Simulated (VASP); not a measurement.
A cell of AuAl2 (fluorite) near equilibrium:

```xyz
3
Lattice="0.0000 3.0279 3.0279 3.0279 0.0000 3.0279 3.0279 3.0279 0.0000" Properties=species:S:1:pos:R:3 pbc="T T T"
Al     1.5140     1.5140     1.5140
Al     4.5419     4.5419     4.5419
Au     0.0000     0.0000     0.0000
```

Level of theory: PBE GGA, VASP's PBE PAW potentials (set 64) (plane waves; VASP).

```
run               ΔE (meV/atom)    σxx    σyy    σzz  largest shear component, with its sign (GPa)  largest force (eV/Å)
----------------  -------------  -----  -----  -----  --------------------------------------------  --------------------
as it is                    0.0  -0.07  -0.07  -0.07                                          0.00                 0.000
after one change            1.2   1.50   1.50   1.69                                          0.00                 0.000
```
Stress is in GPa, positive when the cell is compressed.

Q: Which change was made?
(A) isotropic strain of +3.0 %
(B) uniaxial strain of -1.5 % along z
(C) biaxial strain of -1.5 % in the yz plane
(D) biaxial strain of +3.0 % in the xy plane

A: B, uniaxial strain of -1.5 % along z

The compound is AuAl2 in the fluorite structure. The electron count is odd and the run is not spin-polarised, which forces a metal.
